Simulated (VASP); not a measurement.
Input:

```yaml
crystal:
  lattice:
    - [0.00000, 2.90334, 2.90334]
    - [2.90334, 0.00000, 2.90334]
    - [2.90334, 2.90334, 0.00000]
  atoms:
    - { symbol: S, position: [0.00000, 0.00000, 0.00000] }
    - { symbol: Sn, position: [0.50000, 0.50000, 0.50000] }
```

The numbers are results of SCAN meta-GGA, VASP's PBE PAW potentials (set 64) (plane waves; VASP), not measurements. Numerical set-up: 400 eV cut-off, 9×9×9 Γ-centred mesh, tetrahedra with Blöchl corrections, potentials S Sn_d.

Unless said otherwise, spin-orbit coupling is left out, though it shifts the bands of the heavy elements here.

### Question
Tabulate the total density of states (states/eV per cell) against energy (eV; zero at the valence-band maximum or, without a gap, the Fermi level).

### Answer

```json
[
 {"E (eV)": "-9.94", "DOS (states/eV)": "0.00"},
 {"E (eV)": "-9.34", "DOS (states/eV)": "0.00"},
 {"E (eV)": "-8.86", "DOS (states/eV)": "0.14"},
 {"E (eV)": "-8.26", "DOS (states/eV)": "1.42"},
 {"E (eV)": "-7.66", "DOS (states/eV)": "1.22"},
 {"E (eV)": "-7.18", "DOS (states/eV)": "0.53"},
 {"E (eV)": "-6.58", "DOS (states/eV)": "0.11"},
 {"E (eV)": "-5.98", "DOS (states/eV)": "0.27"},
 {"E (eV)": "-5.50", "DOS (states/eV)": "0.59"},
 {"E (eV)": "-4.90", "DOS (states/eV)": "0.93"},
 {"E (eV)": "-4.30", "DOS (states/eV)": "1.72"},
 {"E (eV)": "-3.82", "DOS (states/eV)": "1.75"},
 {"E (eV)": "-3.22", "DOS (states/eV)": "1.96"},
 {"E (eV)": "-2.62", "DOS (states/eV)": "0.40"},
 {"E (eV)": "-2.14", "DOS (states/eV)": "0.62"},
 {"E (eV)": "-1.54", "DOS (states/eV)": "1.30"},
 {"E (eV)": "-0.94", "DOS (states/eV)": "0.78"},
 {"E (eV)": "-0.46", "DOS (states/eV)": "0.14"},
 {"E (eV)": "0.14", "DOS (states/eV)": "0.00"},
 {"E (eV)": "0.74", "DOS (states/eV)": "0.55"},
 {"E (eV)": "1.22", "DOS (states/eV)": "1.25"},
 {"E (eV)": "1.82", "DOS (states/eV)": "1.44"},
 {"E (eV)": "2.42", "DOS (states/eV)": "1.29"},
 {"E (eV)": "2.90", "DOS (states/eV)": "1.35"},
 {"E (eV)": "3.50", "DOS (states/eV)": "1.58"}
]
```
Within 2 eV below the valence-band maximum the largest weight inside VASP's projection spheres is S p, then Sn s.

The structure comes from a measured SnS entry (Fm-3m) of the Crystallography Open Database, whose conditions weren't checked. It was relaxed first.
